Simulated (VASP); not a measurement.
Cost and result of VASP (PAW) for the lattice constant a of Li3N (alpha). Static lattice. The cost counts the five points of the equation of state, with the same mesh and cut-off at every level. With PBE it took about 70 core-seconds. The timings are rough (shared machines, no repeats); factors under 2 mean little.

```json
[
 {"level": "LDA", "k-mesh": "7×7×6", "cut-off (eV)": "520", "lattice constant a (Å)": "3.548", "cost over PBE": "within a factor of 2"},
 {"level": "PBEsol", "k-mesh": "7×7×6", "cut-off (eV)": "520", "lattice constant a (Å)": "3.617", "cost over PBE": "within a factor of 2"},
 {"level": "PBE", "k-mesh": "7×7×6", "cut-off (eV)": "520", "lattice constant a (Å)": "3.639", "cost over PBE": "reference"},
 {"level": "r2SCAN", "k-mesh": "7×7×6", "cut-off (eV)": "520", "lattice constant a (Å)": "___", "cost over PBE": "___"}
]
```

Problem. Complete the blanks.

Solution. 
- r2SCAN, lattice constant a (Å): 3.621
- r2SCAN, cost over PBE: about 7 times

Left out are levels that failed, ran on another kind of processor or have no fit band path; at most nine are shown.

The compound is Li3N in the alpha structure.
